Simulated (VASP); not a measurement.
Computed with PBEsol GGA, VASP's PBE PAW potentials (set 64) (plane waves; VASP).

The input files of a VASP run:

**INCAR**
```
# general
SYSTEM =SnO
PREC   =Accurate
ENCUT  =620   # plane-wave cut-off (eV)
LREAL  =.False.   # projection in real space or not
LASPH  =.True.   # aspherical one-centre terms

# electronic loop
EDIFF  =1E-6   # SCF stop (eV)
NELM   =100
ALGO   =Normal   # blocked Davidson
LMAXMIX=4

# smearing
ISMEAR =1   # Methfessel-Paxton
SIGMA  =0.1   # width (eV)

# functional
GGA    =PS   # PBEsol

# ions
IBRION =2
NSW    =40   # most ionic steps
ISIF   =3   # ions, shape and volume
EDIFFG =-0.02
PSTRESS=450   # kbar

# output
LWAVE  =.False.
LCHARG =.False.
```

### KPOINTS
```
Automatic mesh
0
Gamma
12 12 5
0 0 0
```

File POSCAR:
```
SnO
1
    2.8925919625     0.0000000000    -0.0000000000
   -1.4462959810     2.5050576286     0.0000000000
   -0.0000000000    -0.0000000000     6.4958890113
Sn O
2 2
Direct
  0.0000000000   1.0000000000   0.0000000000
  0.0000000000   1.0000000000   0.5000000000
  0.3333330000   0.6666670000   0.2500000000
  0.6666670000   0.3333330000   0.7500000000
```

POTCAR, in this order: Sn_d O (PBE.64 set). Program: vasp_std.

The run wrote:

OUTCAR:
```
 ion  position               nearest neighbor table
   1  0.000  0.000  0.000-   3 2.33   4 2.33   3 2.33   4 2.33   4 2.33   3 2.33   2 3.25   2 3.25
  LATTYP: Found a hexagonal cell.
 ALAT       =     2.8925919625
 C/A-ratio  =     2.2456983548
 Subroutine PRICEL returns:
 Original cell was already a primitive cell.
 Subroutine GETGRP returns: Found 24 space group operations
The static configuration has the point symmetry D_3d.
 The point group associated with its full space group is D_6h.
The dynamic configuration has the point symmetry D_3d.
 Subroutine INISYM returns: Found 24 space group operations
 Subroutine IBZKPT returns following result:
 Found     57 irreducible k-points:

 Following reciprocal coordinates:
            Coordinates               Weight
  0.000000  0.000000  0.000000      1.000000
  0.083333  0.000000  0.000000      6.000000
  0.166667  0.000000  0.000000      6.000000
  0.250000  0.000000  0.000000      6.000000
  0.333333  0.000000  0.000000      6.000000
  0.416667  0.000000  0.000000      6.000000
  0.500000  0.000000  0.000000      3.000000
  0.083333  0.083333  0.000000      6.000000
...
```

### OSZICAR
```
       N       E                     dE             d eps       ncg     rms          rms(c)
DAV:   1     0.430317295851E+03    0.43032E+03   -0.23256E+04  2912   0.319E+03
DAV:   2     0.306175886093E+02   -0.39970E+03   -0.39304E+03  2936   0.645E+02
DAV:   3    -0.213115017092E+02   -0.51929E+02   -0.50952E+02  3264   0.199E+02
DAV:   4    -0.231202072421E+02   -0.18087E+01   -0.18070E+01  3176   0.396E+01
DAV:   5    -0.231685415348E+02   -0.48334E-01   -0.48331E-01  3752   0.642E+00    0.104E+01
DAV:   6    -0.205446078669E+02    0.26239E+01   -0.16587E+01  4488   0.502E+01    0.527E+00
DAV:   7    -0.204698907030E+02    0.74717E-01   -0.15634E+00  3224   0.966E+00    0.209E+00
DAV:   8    -0.204455571377E+02    0.24334E-01   -0.19650E-01  3296   0.318E+00    0.637E-01
DAV:   9    -0.204371901923E+02    0.83669E-02   -0.26785E-02  4616   0.199E+00    0.124E-01
DAV:  10    -0.204374436732E+02   -0.25348E-03   -0.47036E-03  3944   0.732E-01    0.880E-02
DAV:  11    -0.204373248689E+02    0.11880E-03   -0.78780E-04  4080   0.286E-01    0.152E-02
DAV:  12    -0.204373316593E+02   -0.67904E-05   -0.66117E-05  3000   0.649E-02    0.116E-02
DAV:  13    -0.204373301184E+02    0.15409E-05   -0.43400E-06  2936   0.189E-02    0.309E-03
DAV:  14    -0.204373298695E+02    0.24886E-06   -0.36083E-07  1648   0.755E-03
   1 F= -.72169047E+01 E0= -.72168531E+01  d E =-.721690E+01
       N       E                     dE             d eps       ncg     rms          rms(c)
DAV:   1    -0.204399818523E+02   -0.26517E-02   -0.12328E-02  3512   0.104E+00    0.102E-01
DAV:   2    -0.204398084803E+02    0.17337E-03   -0.61721E-04  3664   0.385E-01    0.613E-02
DAV:   3    -0.204397060954E+02    0.10238E-03   -0.11698E-04  4104   0.176E-01    0.132E-02
DAV:   4    -0.204397049306E+02    0.11648E-05   -0.29560E-05  3984   0.515E-02    0.394E-03
DAV:   5    -0.204397044693E+02    0.46131E-06   -0.20800E-06  2256   0.186E-02
   2 F= -.72169329E+01 E0= -.72168925E+01  d E =-.282735E-04
```

OUTCAR:
```
------------------------ aborting loop because EDIFF is reached ----------------------------------------
  FORCE on cell =-STRESS in cart. coord.  units (eV):
  Direction    XX          YY          ZZ          XY          YZ          ZX
  --------------------------------------------------------------------------------------
  Total       13.1956502     13.1956433     13.1544297      0.0000000     -0.0000000     -0.0000000
  in kB      449.0770011    449.0767678    447.6741782      0.0000001     -0.0000000     -0.0000000
  external PRESSURE =      -1.3906843 kB  Pullay stress =     450.0000000 kB
  volume of cell :       47.08
      direct lattice vectors                 reciprocal lattice vectors
     2.891439469  0.000000000  0.000000000     0.345848499  0.199675776 -0.000000000
    -1.445719734  2.504059383  0.000000000    -0.000000000  0.399351552  0.000000000
     0.000000000 -0.000000000  6.502222614     0.000000000 -0.000000000  0.153793566
 POSITION                                       TOTAL-FORCE (eV/Angst)
 -----------------------------------------------------------------------------------
      0.00000      0.00000      0.00000         0.000000      0.000000      0.000000
      0.00000     -0.00000      3.25111         0.000000      0.000000      0.000000
     -0.00000      1.66937      1.62556         0.000000      0.000000      0.000000
      1.44572      0.83469      4.87667        -0.000000     -0.000000      0.000000
 -----------------------------------------------------------------------------------
    total drift:                                0.000000     -0.000000      0.000000
  FREE ENERGIE OF THE ION-ELECTRON SYSTEM (eV)
  ---------------------------------------------------
  free  energy   TOTEN  =       -20.4397044693 eV

  energy  without entropy=      -20.4395831810  energy(sigma->0) =      -20.43966404
  enthalpy is  TOTEN    =        -7.2169329323 eV   P V=       13.2227715370

 reached required accuracy - stopping structural energy minimisation
```
(Selected blocks of OUTCAR.)

File CONTCAR:
```
SnO
   1.00000000000000
     2.8914394687377651    0.0000000000459134    0.0000000000000000
    -1.4457197340792201    2.5040593828508966    0.0000000000000000
     0.0000000000000000   -0.0000000000000000    6.5022226135395353
  Sn              O
     2     2
Direct
     0.0000000000000000    0.0000000000000000    0.0000000000000000
     0.0000000000000000    0.0000000000000000    0.5000000000000000
     0.3333330000000032    0.6666669999999968    0.2500000000000000
     0.6666669999999968    0.3333330000000032    0.7500000000000000
```

**OUTCAR**
```
 val. band max:       12.3882027468   @ k =   0.2500   0.0000   0.0000

 cond. band min:      12.5790195100   @ k =   0.3333   0.3333   0.2000


 Fermi energy:        12.4014091106

 k-point     1 :       0.0000    0.0000    0.0000
  band No.  band energies     occupation
      1      -9.8709      2.00000
      2      -9.6356      2.00000
      3      -9.6325      2.00000
      4      -9.6325      2.00000
      5      -9.6119      2.00000
      6      -9.6119      2.00000
      7      -9.2916      2.00000
      8      -9.2916      2.00000
      9      -9.2224      2.00000
     10      -9.2224      2.00000
     11      -8.6163      2.00000
     12      -7.7574      2.00000
     13      -0.4017      2.00000
     14       4.6486      2.00000
     15       5.8206      2.00000
     16       9.0525      2.00000
     17       9.0525      2.00000
     18       9.3734      2.00000
     19       9.3734      2.00000
     20      13.1995     -0.00000
     21      13.5564     -0.00000
     22      19.7494      0.00000
     23      20.8059      0.00000
     24      22.9565      0.00000

 k-point     2 :       0.0833    0.0000    0.0000
  band No.  band energies     occupation
      1      -9.8467      2.00000
      2      -9.6610      2.00000
      3      -9.6349      2.00000
      4      -9.5969      2.00000
      5      -9.5957      2.00000
      6      -9.5771      2.00000
      7      -9.3886      2.00000
      8      -9.2981      2.00000
      9      -9.2471      2.00000
     10      -9.2270      2.00000
     11      -8.5240      2.00000
     12      -7.5792      2.00000
     13      -0.2481      2.00000
     14       4.5546      2.00000
     15       5.9390      2.00000
     16       8.7833      2.00000
     17       8.9769      2.00000
     18       9.0913      2.00000
     19       9.3241      2.00000
     20      13.1118     -0.00000
     21      14.1193     -0.00000
     22      19.5364      0.00000
     23      20.6876      0.00000
     24      22.2064      0.00000
...
```

The crystal is a metal in this run: band 20 is filled at some k-points and empty at others. The printed band maximum and minimum are only the mesh's levels next to the Fermi energy, not the edges of a gap.

Unless said otherwise, spin-orbit coupling is left out, though it shifts the bands of the heavy elements here.

The structure was generated: SnO was put into the NiAs type type (P6_3/mmc), which need not be its known phase. This run relaxes it under an external pressure of 45 GPa. Symmetry was kept, so distortions that lower it aren't found.
